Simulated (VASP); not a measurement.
## HfO3 with PBEsol: from relaxation to properties

Aim: relax HfO3, then compute properties on the relaxed cell. The steps: rough relaxation of the start cell, full relaxation (PBEsol), second relaxation, density, ELF and potential (PBEsol), band structure (PBEsol), density of states (PBEsol) and density of states (PBEsol), changed input. The cell is invented: it takes the structure of a Materials Project entry for WO3 (space group 221 there), with some of its atoms replaced by other elements, volume scaled by an estimate. It may not be a known or stable phase. The atoms of the start are displaced at random from the sites of a Pm-3m cell.

Method: PBEsol; plane waves and PAW (Hf_pv, O); invented cell, in VASP 6.6.1.

### 1. Starting point

Before any relaxation, the start is as follows. Symmetry: P1, No. 1, triclinic system. The conventional cell has a = 3.587 Å, b = 3.587 Å, c = 3.587 Å, α = 90.00°, β = 90.00°, γ = 90.00°. Hf has 6 O at 1.77 to 1.81 Å nearest. Nearest to O lie 2 Hf at 1.77 to 1.81 Å. Nearest to O lie 2 Hf at 1.78 to 1.81 Å. Nearest to O lie 2 Hf at 1.78 to 1.80 Å. It derives from WO3. it takes the structure of a Materials Project entry for WO3 (space group 221 there), with some of its atoms replaced by other elements, volume scaled by an estimate. Farther neighbours and most contacts between anions are not listed.

Coordinates:

```cif
data_structure
_symmetry_space_group_name_H-M 'P 1'
_symmetry_Int_Tables_number 1
_cell_length_a 3.5874
_cell_length_b 3.5874
_cell_length_c 3.5874
_cell_angle_alpha 90.000
_cell_angle_beta 90.000
_cell_angle_gamma 90.000
_cell_volume 46.17
loop_
_atom_site_label
_atom_site_type_symbol
_atom_site_fract_x
_atom_site_fract_y
_atom_site_fract_z
_atom_site_occupancy
Hf1 Hf 0.00386 0.00422 0.00173 1
O2 O 0.00171 0.99790 0.49634 1
O3 O 0.00085 0.50022 0.00206 1
O4 O 0.50099 0.00125 0.99798 1
```

### 2. Rough relaxation of the start cell

The start is only an estimate, so a cheap relaxation brings it near a minimum before any careful run. PBEsol restores the gradient expansion of exchange and is tuned for the cells of solids.

Input file INCAR:

```
SYSTEM = HfO3
PREC = Normal
ENCUT = 520
EDIFF = 1E-05
NELM = 60
ISMEAR = -1
SIGMA = 0.05
LREAL = .FALSE.
ALGO = Fast
GGA = PS
NBANDS = 20
LORBIT = 11
LWAVE = .FALSE.
LCHARG = .FALSE.
KPAR = 2
IBRION = 2
NSW = 40
ISIF = 3
EDIFFG = -0.04
```

Input file POSCAR:

```
HfO3
1.0
    3.5873860000      0.0000000000      0.0000000000
    0.0000000000      3.5873860000      0.0000000000
    0.0000000000      0.0000000000      3.5873860000
Hf O
1 3
Direct
    0.0038560000      0.0042250000      0.0017350000
    0.0017100000     -0.0021030000      0.4963360000
    0.0008460000      0.5002210000      0.0020590000
    0.5009860000      0.0012530000     -0.0020170000
```

Input file KPOINTS:

```
Automatic mesh
0
Gamma
5 5 5
0 0 0
```

PAW data sets: Hf_pv and O (PBE family, release 64).

On the command line:

```bash
> mpirun -np 2 vasp_std
```

What it wrote:

```text
[banner, memory and clock lines left out]
running    2 mpi-ranks, on    1 nodes
 distrk:  each k-point on    1 cores,    2 groups
 distr:  one band on    1 cores,    1 groups

 POSCAR found type information on POSCAR HfO
 POSCAR found :  2 types and       4 ions
|                                                                             |
|               ----> ADVICE to this user running VASP <----                  |
|                                                                             |
|     You enforced a specific xc type in the INCAR file but a different       |
|     [... a line on the potential file left out ...]
|     I HOPE YOU KNOW WHAT YOU ARE DOING!                                     |
|                                                                             |

 LDA part: xc-table for (Slater+PW92), standard interpolation
 POSCAR, INCAR and KPOINTS ok, starting setup
 FFT: planning ... GRIDC
 FFT: planning ... GRID_SOFT
 FFT: planning ... GRID
 WAVECAR not read
 entering main loop
       N       E                     dE             d eps       ncg     rms          rms(c)
DAV:   1     0.169234072820E+03    0.16923E+03   -0.16277E+04  2520   0.137E+03
DAV:   2    -0.243166631361E+02   -0.19355E+03   -0.18930E+03  3472   0.341E+02
DAV:   3    -0.320645153279E+02   -0.77479E+01   -0.76460E+01  2940   0.629E+01
DAV:   4    -0.321376188789E+02   -0.73104E-01   -0.73089E-01  3040   0.688E+00
DAV:   5    -0.321385996681E+02   -0.98079E-03   -0.98077E-03  3112   0.708E-01    0.129E+02
RMM:   6    -0.289570029635E+02    0.31816E+01   -0.89150E+00  2520   0.181E+01    0.857E+01
RMM:   7    -0.290248529832E+02   -0.67850E-01   -0.16207E+00  2520   0.734E+00    0.957E+00
RMM:   8    -0.289341415976E+02    0.90711E-01   -0.35740E-01  2520   0.394E+00    0.579E-01
RMM:   9    -0.289364399179E+02   -0.22983E-02   -0.13408E-02  2520   0.924E-01    0.248E-01
RMM:  10    -0.289367714359E+02   -0.33152E-03   -0.12235E-03  2520   0.261E-01    0.888E-02
RMM:  11    -0.289370555886E+02   -0.28415E-03   -0.52428E-04  2514   0.148E-01    0.876E-02
RMM:  12    -0.289371502578E+02   -0.94669E-04   -0.19903E-04  2427   0.926E-02    0.928E-02
RMM:  13    -0.289371496718E+02    0.58600E-06   -0.19538E-05  1740   0.288E-02
   1 F= -.28937150E+02 E0= -.28926447E+02  d E =-.289371E+02
 curvature:   0.00 expect dE= 0.000E+00 dE for cont linesearch  0.000E+00
 trial: gam= 0.00000 g(F)=  0.278E+00 g(S)=  0.269E+02 ort = 0.000E+00 (trialstep = 0.100E+01)
 search vector abs. value=  0.272E+02
 bond charge predicted
       N       E                     dE             d eps       ncg     rms          rms(c)
DAV:   1    -0.108073070927E+03   -0.79136E+02   -0.22236E+03  2852   0.319E+02    0.139E+02
RMM:   2    -0.462146231203E+02    0.61858E+02   -0.16630E+02  2520   0.855E+01    0.389E+02
RMM:   3    -0.446541092482E+02    0.15605E+01   -0.31055E+01  2775   0.328E+01    0.494E+02
RMM:   4    -0.497514089274E+02   -0.50973E+01   -0.21222E+01  2594   0.229E+01    0.566E+01
RMM:   5    -0.324422469330E+02    0.17309E+02   -0.66104E+01  3228   0.426E+01    0.278E+01
RMM:   6    -0.288609831310E+02    0.35813E+01   -0.13595E+01  2551   0.188E+01    0.170E+01
RMM:   7    -0.268352149185E+02    0.20258E+01   -0.25444E+00  2572   0.839E+00    0.113E+01
RMM:   8    -0.265857812004E+02    0.24943E+00   -0.36962E-01  2561   0.370E+00    0.936E+00
RMM:   9    -0.269025081510E+02   -0.31673E+00   -0.31416E+00  3153   0.963E+00    0.123E+01
RMM:  10    -0.259201463468E+02    0.98236E+00   -0.48782E-01  2538   0.366E+00    0.969E+00
RMM:  11    -0.259029396415E+02    0.17207E-01   -0.76047E-02  2592   0.167E+00    0.947E+00
RMM:  12    -0.259230887754E+02   -0.20149E-01   -0.53915E-02  2617   0.113E+00    0.101E+01
RMM:  13    -0.258432703925E+02    0.79818E-01   -0.36957E-02  2566   0.111E+00    0.103E+01
RMM:  14    -0.258384244131E+02    0.48460E-02   -0.74400E-02  2783   0.122E+00    0.123E+01
RMM:  15    -0.258201360085E+02    0.18288E-01   -0.21483E-02  2705   0.716E-01    0.147E+01
RMM:  16    -0.258198045370E+02    0.33147E-03   -0.53915E-03  2811   0.413E-01    0.159E+01
RMM:  17    -0.258189687789E+02    0.83576E-03   -0.51527E-03  2532   0.411E-01    0.181E+01
RMM:  18    -0.258214106678E+02   -0.24419E-02   -0.30153E-03  2551   0.295E-01    0.182E+01
RMM:  19    -0.258220758229E+02   -0.66516E-03   -0.74336E-04  2710   0.156E-01    0.192E+01
RMM:  20    -0.258217305063E+02    0.34532E-03   -0.14186E-04  2673   0.621E-02    0.183E+01
RMM:  21    -0.258207527483E+02    0.97776E-03   -0.19970E-04  2523   0.714E-02    0.164E+01
RMM:  22    -0.258190948834E+02    0.16579E-02   -0.34690E-04  2756   0.987E-02    0.144E+01
RMM:  23    -0.258155831435E+02    0.35117E-02   -0.20831E-03  3814   0.204E-01    0.879E+00
RMM:  24    -0.258129406014E+02    0.26425E-02   -0.20219E-03  3713   0.193E-01    0.490E+00
RMM:  25    -0.258120649603E+02    0.87564E-03   -0.11354E-03  3402   0.135E-01    0.215E+00
RMM:  26    -0.258119733043E+02    0.91656E-04   -0.34387E-04  2893   0.785E-02    0.760E-01
RMM:  27    -0.258120810635E+02   -0.10776E-03   -0.87363E-05  2594   0.486E-02    0.150E-01
RMM:  28    -0.258121491645E+02   -0.68101E-04   -0.19515E-05  1730   0.280E-02    0.357E-02
RMM:  29    -0.258121525336E+02   -0.33691E-05   -0.67754E-06  1572   0.158E-02
   2 F= -.25812153E+02 E0= -.25767867E+02  d E =0.312500E+01
[...]
3 F= -.33438469E+02 E0= -.33399819E+02  d E =-.450132E+01
[...]
4 F= -.33486340E+02 E0= -.33447717E+02  d E =-.454919E+01
[...]
5 F= -.33487681E+02 E0= -.33449135E+02  d E =-.455053E+01
[...]
6 F= -.33515529E+02 E0= -.33476961E+02  d E =-.278473E-01
[...]
7 F= -.33528887E+02 E0= -.33490476E+02  d E =-.412052E-01
[...]
8 F= -.33528939E+02 E0= -.33490758E+02  d E =-.519379E-04
 trial-energy change:   -0.000052  1 .order   -0.000042   -0.006663    0.006580
 step:   0.4088(harm=  0.4088)  dis= 0.00159  next Energy=   -33.530563 (dE=-0.168E-02)
 bond charge predicted
       N       E                     dE             d eps       ncg     rms          rms(c)
DAV:   1    -0.335376771835E+02   -0.87409E-02   -0.20652E-01  2824   0.364E+00    0.137E+00
RMM:   2    -0.335442340261E+02   -0.65568E-02   -0.27669E-02  2520   0.105E+00    0.157E+00
RMM:   3    -0.335298704427E+02    0.14364E-01   -0.12175E-02  2520   0.730E-01    0.760E-01
RMM:   4    -0.335304542565E+02   -0.58381E-03   -0.23177E-03  2520   0.466E-01    0.229E-01
RMM:   5    -0.335306208045E+02   -0.16655E-03   -0.56187E-04  2521   0.162E-01    0.207E-01
RMM:   6    -0.335305651879E+02    0.55617E-04   -0.12016E-04  2514   0.827E-02    0.174E-01
RMM:   7    -0.335305703779E+02   -0.51900E-05   -0.25989E-05  1750   0.466E-02
   9 F= -.33530570E+02 E0= -.33492267E+02  d E =-.168375E-02
 curvature:  -0.21 expect dE=-0.474E-04 dE for cont linesearch -0.179E-05
 trial: gam=-0.02038 g(F)=  0.142E-03 g(S)=  0.817E-04 ort = 0.268E-03 (trialstep = 0.732E+00)
 search vector abs. value=  0.216E-03
 reached required accuracy - stopping structural energy minimisation
```

The job ended after 2.4 min (2 MPI ranks of AMD EPYC 7R43, shared host; peak memory 0.29 GiB).

Lines that name or quote the potential files are left out of all logs, and their timing lines are given in words.

Parts of OUTCAR (step 2):

```text
ion  position               nearest neighbor table
   1  0.004  0.004  0.002-   2 1.77   3 1.78   4 1.78   4 1.80   3 1.81   2 1.81
   2  0.002  0.998  0.496-   1 1.77   1 1.81
   3  0.001  0.500  0.002-   1 1.78   1 1.81
   4  0.501  0.001  0.998-   1 1.78   1 1.80

  LATTYP: Found a simple cubic cell.
 ALAT       =     3.5873860000

 Subroutine GETGRP returns: Found  1 space group operations
 (whereof  1 operations were pure point group operations)

The static configuration has the point symmetry C_1 .

 Found     63 irreducible k-points:

   k-points           NKPTS =     63   k-points in BZ     NKDIM =     63   number of bands    NBANDS=     20

   dimension x,y,z NGX =    20 NGY =   20 NGZ =   20
   dimension x,y,z NGXF=    40 NGYF=   40 NGZF=   40

   ENCUT  =  520.0 eV  38.22 Ry    6.18 a.u.   6.67  6.67  6.67*2*pi/ulx,y,z

   NELECT =      28.0000    total number of electrons

 k-points in reciprocal lattice and weights: Automatic mesh
   0.00000000  0.00000000  0.00000000       0.008
   0.20000000  0.00000000  0.00000000       0.016
   0.00000000  0.20000000  0.00000000       0.016
   0.00000000  0.00000000  0.20000000       0.016
   0.40000000  0.00000000  0.00000000       0.016
   0.00000000  0.40000000  0.00000000       0.016
   0.00000000  0.00000000  0.40000000       0.016
   0.20000000  0.20000000  0.00000000       0.016
   0.00000000  0.20000000  0.20000000       0.016
[...]
-0.40000000 -0.40000000  0.40000000       0.016
   0.40000000 -0.40000000  0.40000000       0.016

 average (electrostatic) potential at core
       1 -40.8309       2 -75.4288       3 -75.4293       4 -75.4294

 E-fermi :  -1.9195

 k-point     1 :       0.0000    0.0000    0.0000
  band No.  band energies     occupation
    ...
      9      -3.2629      2.00000
     10      -2.2243      1.99551
     11      -2.2226      1.99535
     12      -2.2221      1.99531
     13      -1.8653      0.50584
     14      -1.8627      0.48630
     15      -1.8620      0.48129
     16       3.6293      0.00000
     17       3.6308      0.00000
     18       3.6334      0.00000
    ...

 k-point     2 :       0.2000    0.0000    0.0000
  band No.  band energies     occupation
    ...
     11      -2.4870      1.99998
     12      -2.4850      1.99998
     13      -2.2974      1.99896
     14      -1.9238      1.04309
     15      -1.9202      1.00738
     16       3.6636      0.00000
     17       4.3660      0.00000
     18       4.3669      0.00000
     19       5.7263      0.00000
     20       8.1564      0.00000

 k-point     3 :       0.0000    0.2000    0.0000
  band No.  band energies     occupation
    ...
     11      -2.4864      1.99998
     12      -2.4846      1.99998
     13      -2.2978      1.99897
     14      -1.9219      1.02482
     15      -1.9209      1.01478
     16       3.6603      0.00000
     17       4.3669      0.00000
     18       4.3690      0.00000
     19       5.7263      0.00000
     20       8.1551      0.00000

  Total        0.0121513      0.0231379     -0.0780104      0.0003160     -0.0006191      0.0006967
  in kB        0.2937619      0.5593692     -1.8859332      0.0076398     -0.0149682      0.0168432
  external PRESSURE =      -0.3442674 kB  Pullay stress =       0.0000000 kB

  energy-cutoff  :      520.00
  volume of cell :       66.27
      direct lattice vectors                 reciprocal lattice vectors
     4.046332099 -0.000334952 -0.000568774     0.247137408  0.000020472  0.000034749
    -0.000335056  4.046133181 -0.000754296     0.000020465  0.247149562  0.000046070
    -0.000569108 -0.000754505  4.047948731     0.000034729  0.000046057  0.247038715

 POSITION                                       TOTAL-FORCE (eV/Angst)
 -----------------------------------------------------------------------------------
      0.01059      0.01021      4.04620        -0.017265     -0.029789     -0.015890
      0.00543      4.03551      2.02052         0.007300      0.025580      0.018131
      0.00220      2.03284      0.00672         0.010458     -0.008646     -0.008641
      2.03296      0.00313      4.03736        -0.000494      0.012854      0.006401
 -----------------------------------------------------------------------------------
    total drift:                               -0.003689     -0.000551      0.001327

  FREE ENERGIE OF THE ION-ELECTRON SYSTEM (eV)
  ---------------------------------------------------
  free  energy   TOTEN  =       -33.5305703779 eV

  energy  without entropy=      -33.4539629313  energy(sigma->0) =      -33.49226665

 reached required accuracy - stopping structural energy minimisation

 total charge
# of ion       s       p       d       tot
------------------------------------------
    1        0.359   6.812   1.627   8.798
    2        1.608   3.351   0.000   4.959
    3        1.608   3.351   0.000   4.959
    4        1.608   3.351   0.000   4.959
--------------------------------------------------
tot          5.184  16.866   1.627  23.676

[... 3 further parts left out ...]
```

CONTCAR:

```
HfO3
   1.00000000000000
     4.0463320993647178   -0.0003349520152742   -0.0005687740286857
    -0.0003350557043359    4.0461331812304460   -0.0007542961134884
    -0.0005691079360507   -0.0007545052247893    4.0479487309366302
  Hf              O
     1     3
Direct
     0.0027587083485572    0.0027095327362020    0.9995694778234588
     0.0014940830021305    0.9974689258052429    0.4993331095211376
     0.0005844903039730    0.5024153063861504    0.0017547983115733
     0.5025607183453411    0.0010022350724064    0.9974556143438268
```

The k-mesh is coarse for a metal. Harder data sets than Hf_pv exist (the GW ones), and pressures, volumes and forces can shift noticeably with them. This relaxation is a rough one on cheap settings, only to bring the start near its minimum. The PAW data sets were made with PBE, which is usual practice but a small mismatch for other functionals. After so large a change of volume the plane waves of the start cell no longer fit, so the final stress carries a basis-set error.

Relaxation path:

```
step  energy less that of the first step (eV)  largest force (eV/Å)  pressure (GPa)  volume (Å³)
   1                                   0.0000                1.5548           94.66        46.17
   2                                   3.1250                1.5248          -45.93       108.36
   3                                  -4.5013                1.0512           -5.52        68.85
   4                                  -4.5492                1.1761           -0.50        66.69
   5                                  -4.5505                1.2010            0.66        66.23
   6                                  -4.5784                0.6011           -1.66        66.99
   7                                  -4.5917                0.0509           -1.09        66.71
   8                                  -4.5918                0.1091            1.08        65.85
   9                                  -4.5934                0.0379           -0.03        66.27
```

```
     cell as run  before  after   change
           a (Å)   3.587  4.046  +12.8 %
           b (Å)   3.587  4.046  +12.8 %
           c (Å)   3.587  4.048  +12.8 %
           α (°)   90.00  90.02   +0.0 %
           β (°)   90.00  90.02   +0.0 %
volume (Å³/atom)   11.54  16.57  +43.5 %
```

The atoms that moved most (Å, as changes of fractional coordinates times the final cell):

```
atom      dx      dy      dz  length
  O2  -0.001  -0.002   0.012   0.012
 Hf1  -0.004  -0.006  -0.009   0.012
  O3  -0.001   0.009  -0.001   0.009
  O4   0.006  -0.001  -0.002   0.007
```

Final coordinates:

```xyz
4
Lattice="4.0463 -0.0003 -0.0006 -0.0003 4.0461 -0.0008 -0.0006 -0.0008 4.0479" Properties=species:S:1:pos:R:3 pbc="T T T"
Hf    0.0112    0.0110   -0.0017
O     0.0058   -0.0106    2.0213
O     0.0022    2.0328    0.0067
O     2.0335    0.0039   -0.0106
```

This step gave:

| Item | Value |
| --- | --- |
| electrons | 28 |
| bands | 20 |
| irreducible k-points | 63 |
| symmetry operations | 1 |
| free energy (TOTEN) | -33.53 eV |
| energy at zero smearing | -33.49 eV |
| Fermi energy | -1.919 eV |
| pressure | -0.03443 GPa |
| metallic | yes |
| SCF cycles over all ionic steps | 115 |

It ends with a largest force of 0.038 eV/Å and a pressure of -0.03 GPa.

(Continued in part 2 of 4.)

[Lines on the potential files, build, host, timing and source positions are cut from VASP's logs without a mark.]

[Logs are printed without paths, hosts, clocks, repeated set-up lines and the standing remarks that a program may print on its own settings, such as how far it seeks lower states.]

[Hosts, paths, dates, database ids (printed as entryN), source tags and the programs' standing remarks are cut or masked in the printed files.]

[A measured line is paired with the nearest computed mode of its activity, which favours agreement.]

[In band tables of VASP the shares of atoms and orbitals are scaled to a sum of 1 inside the atoms' spheres.]
